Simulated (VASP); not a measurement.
Output of a VASP run:

### OUTCAR
```
 ion  position               nearest neighbor table
   1  0.000  0.000  0.500-   3 2.58   4 2.58   4 2.58   3 2.58   4 2.58   3 2.58   2 2.85   2 2.85
  LATTYP: Found a hexagonal cell.
 ALAT       =     3.7199995652
 C/A-ratio  =     1.5322582436
 Subroutine PRICEL returns:
 Original cell was already a primitive cell.
 Subroutine GETGRP returns: Found 24 space group operations
The static configuration has the point symmetry D_3d.
 The point group associated with its full space group is D_6h.
The dynamic configuration has the point symmetry D_3d.
The overall configuration has the point symmetry D_3d.
 Subroutine INISYM returns: Found 24 space group operations
 Subroutine IBZKPT returns following result:
 Found     36 irreducible k-points:

 Following reciprocal coordinates:
            Coordinates               Weight
  0.000000  0.000000  0.000000      1.000000
  0.111111  0.000000  0.000000      6.000000
  0.222222 -0.000000  0.000000      6.000000
  0.333333  0.000000  0.000000      6.000000
  0.444444 -0.000000  0.000000      6.000000
  0.111111  0.111111  0.000000      6.000000
  0.222222  0.111111  0.000000     12.000000
  0.333333  0.111111  0.000000     12.000000
  0.444444  0.111111  0.000000      6.000000
  0.222222  0.222222  0.000000      6.000000
  0.333333  0.222222  0.000000     12.000000
  0.333333  0.333333  0.000000      2.000000
  0.000000  0.000000  0.200000      2.000000
  0.111111  0.000000  0.200000     12.000000
  0.222222 -0.000000  0.200000     12.000000
  0.333333  0.000000  0.200000     12.000000
  0.444444 -0.000000  0.200000     12.000000
  0.111111  0.111111  0.200000     12.000000
  0.222222  0.111111  0.200000     24.000000
  0.333333  0.111111  0.200000     24.000000
  0.444444  0.111111  0.200000     12.000000
  0.222222  0.222222  0.200000     12.000000
  0.333333  0.222222  0.200000     24.000000
  0.333333  0.333333  0.200000      4.000000
  0.000000  0.000000  0.400000      2.000000
  0.111111  0.000000  0.400000     12.000000
  0.222222 -0.000000  0.400000     12.000000
  0.333333  0.000000  0.400000     12.000000
  0.444444 -0.000000  0.400000     12.000000
  0.111111  0.111111  0.400000     12.000000
  0.222222  0.111111  0.400000     24.000000
  0.333333  0.111111  0.400000     24.000000
  0.444444  0.111111  0.400000     12.000000
  0.222222  0.222222  0.400000     12.000000
  0.333333  0.222222  0.400000     24.000000
  0.333333  0.333333  0.400000      4.000000
   k-points           NKPTS =     36   k-points in BZ     NKDIM =     36   number of bands    NBANDS=     22
   number of dos      NEDOS =    301   number of ions     NIONS =      4
   total plane-waves  NPLWV =  23040
   dimension x,y,z NGX =    24 NGY =   24 NGZ =   40
   dimension x,y,z NGXF=    48 NGYF=   48 NGZF=   80
   ions per type =               2   2
   PREC   = accura    normal or accurate (medium, high low for compatibility)
   ISTART =      0    job   : 0-new  1-cont  2-samecut
   ICHARG =      2    charge: 1-file 2-atom 10-const
   ISPIN  =      2    spin polarized calculation?
   LNONCOLLINEAR =      F non collinear calculations
   LSORBIT =      F    spin-orbit coupling
   INIWAV =      1    electr: 0-lowe 1-rand  2-diag
   ENCUT  =  400.0 eV  29.40 Ry    5.42 a.u.   6.07  6.07  9.30*2*pi/ulx,y,z
   NELM   =    100;   NELMIN=  2; NELMDL= -5     # of ELM steps
   EDIFF  = 0.1E-05   stopping-criterion for ELM
   LREAL  =      F    real-space projection
   NLSPLINE    = F    spline interpolate recip. space projectors
   LMAXMIX     =    4 max onsite mixed and CHGCAR
   VOSKOWN=      0    Vosko Wilk Nusair interpolation
   EDIFFG = 0.1E-04   stopping-criterion for IOM
   NSW    =      0    number of steps for IOM
   NBLOCK =      1;   KBLOCK =      1    inner block; outer block
   IBRION =     -1    ionic relax: 0-MD 1-quasi-New 2-CG
   NFREE  =      0    steps in history (QN), initial steepest desc. (CG)
   ISIF   =      2    stress and relaxation
...
```

**OSZICAR**
```
       N       E                     dE             d eps       ncg     rms          rms(c)
DAV:   1     0.289514011773E+03    0.28951E+03   -0.18003E+04  3664   0.147E+03
DAV:   2    -0.800096129401E+01   -0.29751E+03   -0.29195E+03  3192   0.419E+02
DAV:   3    -0.294072224500E+02   -0.21406E+02   -0.20966E+02  4330   0.107E+02
DAV:   4    -0.299863398321E+02   -0.57912E+00   -0.56800E+00  3632   0.159E+01
DAV:   5    -0.300004332781E+02   -0.14093E-01   -0.14071E-01  3824   0.276E+00    0.179E+01
DAV:   6    -0.363053626380E+02   -0.63049E+01   -0.12593E+02  3950   0.879E+01    0.328E+01
DAV:   7    -0.265119183407E+02    0.97934E+01   -0.76869E+01  3856   0.647E+01    0.374E+00
DAV:   8    -0.265618544459E+02   -0.49936E-01   -0.19507E+00  3330   0.800E+00    0.161E+00
DAV:   9    -0.265464889781E+02    0.15365E-01   -0.16378E-01  4254   0.273E+00    0.564E-01
DAV:  10    -0.265462324537E+02    0.25652E-03   -0.80305E-03  3976   0.871E-01    0.125E-01
DAV:  11    -0.265461984349E+02    0.34019E-04   -0.10763E-03  3992   0.310E-01    0.935E-02
DAV:  12    -0.265462238293E+02   -0.25394E-04   -0.22303E-05  4040   0.396E-02    0.130E-01
DAV:  13    -0.265461664326E+02    0.57397E-04   -0.10181E-04  3782   0.598E-02    0.230E-02
DAV:  14    -0.265461720972E+02   -0.56646E-05   -0.13356E-05  3640   0.203E-02    0.103E-02
DAV:  15    -0.265461719806E+02    0.11665E-06   -0.12274E-06  1762   0.872E-03
   1 F= -.26546172E+02 E0= -.26546684E+02  d E =0.153734E-02  mag=    -0.0002
```

### OUTCAR
```
------------------------ aborting loop because EDIFF is reached ----------------------------------------
  FORCE on cell =-STRESS in cart. coord.  units (eV):
  Direction    XX          YY          ZZ          XY          YZ          ZX
  --------------------------------------------------------------------------------------
  Total       -8.3617062     -8.3617035     -9.3230412      0.0000000     -0.0000000      0.0000000
  in kB     -196.1165228   -196.1164617   -218.6637981      0.0000000     -0.0000000      0.0000000
  external PRESSURE =    -203.6322609 kB  Pullay stress =       0.0000000 kB
  volume of cell :       68.31
      direct lattice vectors                 reciprocal lattice vectors
     1.860000000 -3.221614000  0.000000000     0.268817204 -0.155201709  0.000000000
     1.860000000  3.221614000  0.000000000     0.268817204  0.155201709  0.000000000
     0.000000000  0.000000000  5.700000000     0.000000000  0.000000000  0.175438596
 POSITION                                       TOTAL-FORCE (eV/Angst)
 -----------------------------------------------------------------------------------
      0.00000      0.00000      2.85000         0.000000     -0.000000      0.000000
      0.00000      0.00000      0.00000         0.000000     -0.000000      0.000000
      1.86000      1.07387      1.42500        -0.000000      0.000000     -0.000000
      1.86000     -1.07387      4.27500        -0.000000     -0.000000     -0.000000
 -----------------------------------------------------------------------------------
    total drift:                               -0.000000     -0.000000     -0.000000
  FREE ENERGIE OF THE ION-ELECTRON SYSTEM (eV)
  ---------------------------------------------------
  free  energy   TOTEN  =       -26.5461719806 eV

  energy  without entropy=      -26.5477093195  energy(sigma->0) =      -26.54668443

 total charge

# of ion       s       p       d       tot
------------------------------------------
    1        0.260   6.210   5.155  11.625
    2        0.260   6.210   5.155  11.625
    3        1.209   1.446   0.059   2.714
    4        1.209   1.446   0.059   2.714
--------------------------------------------------
tot          2.939  15.310  10.428  28.677

 magnetization (x)

# of ion       s       p       d       tot
------------------------------------------
    1        0.000   0.000  -0.000  -0.000
    2        0.000   0.000  -0.000  -0.000
    3        0.000   0.000  -0.000   0.000
    4        0.000   0.000  -0.000   0.000
--------------------------------------------------
tot          0.000   0.000  -0.000  -0.000
```
(Selected blocks of OUTCAR.)

POSCAR:
```
MnAs
1
    1.8600000000    -3.2216140000     0.0000000000
    1.8600000000     3.2216140000     0.0000000000
    0.0000000000     0.0000000000     5.7000000000
Mn As
2 2
Direct
  0.0000000000   0.0000000000   0.5000000000
  0.0000000000   0.0000000000   0.0000000000
  0.3333330000   0.6666670000   0.2500000000
  0.6666670000   0.3333330000   0.7500000000
```

Question: Write an INCAR and KPOINTS that could have produced this output.

Answer: Several could match; the one computed here: the input of the run itself, PBE GGA, plane waves, VASP's PBE PAW potentials (set 64).

### KPOINTS
```
Automatic mesh
0
gamma
9 9 5
```

INCAR:
```
! general
SYSTEM   =  MnAs
PREC     =  Accurate
ENCUT    =  400
LREAL    =  .FALSE.
LASPH    =  .TRUE.

! electronic loop
EDIFF    =  1E-6
NELM     =  100
ALGO     =  Normal
LMAXMIX  =  4

! smearing
ISMEAR   =  1
SIGMA    =  0.1

! functional
GGA      =  PE

! spin
ISPIN    =  2
MAGMOM   =  0 0 0 0

! ions
ISIF     =  2

! output
LWAVE    =  .FALSE.
LCHARG   =  .FALSE.
LORBIT   =  10
```

POTCAR, in this order: Mn_pv As (PBE.64 set). Program: vasp_std.

The compound is MnAs in the NiAs type structure. The cell was not relaxed at this level. The run is one of a series of settings (MAGMOM = 0 0 0 0 against the base run), some of them coarse on purpose.
